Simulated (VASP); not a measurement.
Data:

```yaml
crystal:
  lattice:
    - [3.76767, 0.00000, 0.00000]
    - [0.00000, 3.76767, 0.00000]
    - [0.00000, 0.00000, 3.76767]
  atoms:
    - { symbol: Tl, position: [0.00000, 0.00000, 0.00000] }
    - { symbol: Cl, position: [0.50000, 0.50000, 0.50000] }
```

Calculation: PBEsol GGA, VASP's PBE PAW potentials (set 64) (plane waves; VASP). Run with 530 eV cut-off, 6×6×6 Γ-centred mesh, Gaussian smearing of 0.050 eV, potentials Tl_d Cl.

Question: Give the elastic stiffness tensor with the ions relaxed (GPa, in the frame of the cell).

Answer: 
```csv
,xx,yy,zz,yz,xz,xy
xx,48.4,21.5,21.5,0.0,0.0,0.0
yy,21.5,48.4,21.5,0.0,0.0,0.0
zz,21.5,21.5,48.4,0.0,0.0,0.0
yz,0.0,0.0,0.0,11.0,0.0,0.0
xz,0.0,0.0,0.0,0.0,11.0,0.0
xy,0.0,0.0,0.0,0.0,0.0,11.0
```

Question: Predict the Hill bulk modulus, Hill shear modulus, Young's modulus, Poisson's ratio.

Answer: 
The Hill bulk modulus is 30.5 GPa and the Hill shear modulus is 11.9 GPa. The Young's modulus is 31.6 GPa and the Poisson's ratio is 0.327.

The compound is TlCl in the CsCl type structure. It was relaxed first, which changed the volume by -6 %.
